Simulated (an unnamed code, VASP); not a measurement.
One calculation of KAl4, two programs

Contents of INCAR:

```
SYSTEM = KAl4
ALGO = Normal
EDIFF = 1E-6
EDIFFG = -0.04
ENCUT = 600
GGA = PE
IBRION = 2
ISIF = 3
ISMEAR = 0
LASPH = .True.
LCHARG = .False.
LREAL = .False.
LWAVE = .False.
NELM = 100
NSW = 90
PREC = Accurate
SIGMA = 0.1
```

The input KPOINTS:

```
k-points
0
Gamma
  6 6 4
  0 0 0
```

The input POSCAR:

```
KAl4
1.0
    4.4858939700      0.0000000000      0.0000000000
   -2.2429469800      3.8848981300      0.0000000000
    0.0000000000      0.0000000000      5.9295443900
K Al
1 4
Direct
    0.0000000000      0.0000000000      0.0000000000
    0.3333333300      0.6666666700      0.0000000000
    0.6666666700      0.3333333300      0.0000000000
    0.3333333300      0.6666666700      0.5000000000
    0.6666666700      0.3333333300      0.5000000000
```

Input for the unnamed code:

```yaml
crystal:
  lattice:
    - [4.48589397, 0.0, 0.0]
    - [-2.24294698, 3.88489813, 0.0]
    - [0.0, 0.0, 5.92954439]
  atoms:
    - { symbol: K, position: [0.0, 0.0, 0.0] }
    - { symbol: Al, position: [0.33333333, 0.66666667, 0.0] }
    - { symbol: Al, position: [0.66666667, 0.33333333, 0.0] }
    - { symbol: Al, position: [0.33333333, 0.66666667, 0.5] }
    - { symbol: Al, position: [0.66666667, 0.33333333, 0.5] }
basis:
  ecutwfc: 420
kpoints:
  mp_grid: { grid: [6, 6, 4] }
hamiltonian:
  xc: pbe
scf:
  occupations: { method: gaussian, width: 0.1 }
  lower_state_search: "off"
output:
  forces: true
  stress: true
  eigenvalues: true
relax:
  adjacent_minimum: "off"
  f_tol: 0.04
  max_steps: 70
  cell: { stress_tol: 0.4 }
```

Alike in both runs: task relaxation of cell and atoms; functional PBE; k mesh 6 × 6 × 4; occupations gaussian, width 0.1 eV; no spin polarisation.

```csv
,VASP,unnamed code
version,VASP 6.6.1,unnamed code
potentials or method,"VASP PAW PBE potentials, release 64 (K_sv, Al)","scalar-relativistic, plane waves, PAW"
plane-wave cutoff (eV),600,420
valence electrons in the cell,21,21
```

|  | VASP | unnamed code | unnamed code less VASP |
| --- | --- | --- | --- |
| gap on the k mesh at the Fermi level, each at its own relaxed structure (eV) | none | none | - |
| relaxed volume (Å³/atom) | 26.17 | 25.93 | -0.246 |
| relaxed cell length with the largest relative difference (Å) | 5.308 | 5.269 | -0.0384 |
| energy change over the relaxation (meV/atom) | -442 | -437 | +5.3 |

A gap of «none» marks a metal or a gap that the smearing closes.

Caveats: the volume moved by over 15 % (VASP).

Cost of the runs:

|  | unnamed code | VASP |
| --- | --- | --- |
| wall time | 11 s | not given |
| run on | 1 thread | 1 core |
| processor | Intel Xeon 6975P-C (Granite Rapids) | Intel Xeon Platinum 8488C (Sapphire Rapids) |
| launch command | `dft run input.yaml --threads 1 --pin off --max-ram 2048MiB --backend cpu --events-out ev --progress --plain --runs-dir out` | `mpirun -np 1 vasp_std > vasp.out` |

Each run was timed once on a shared host, so it is rough. The unnamed code's time covers its whole relaxation, of 10 steps. The unnamed code was a development build.
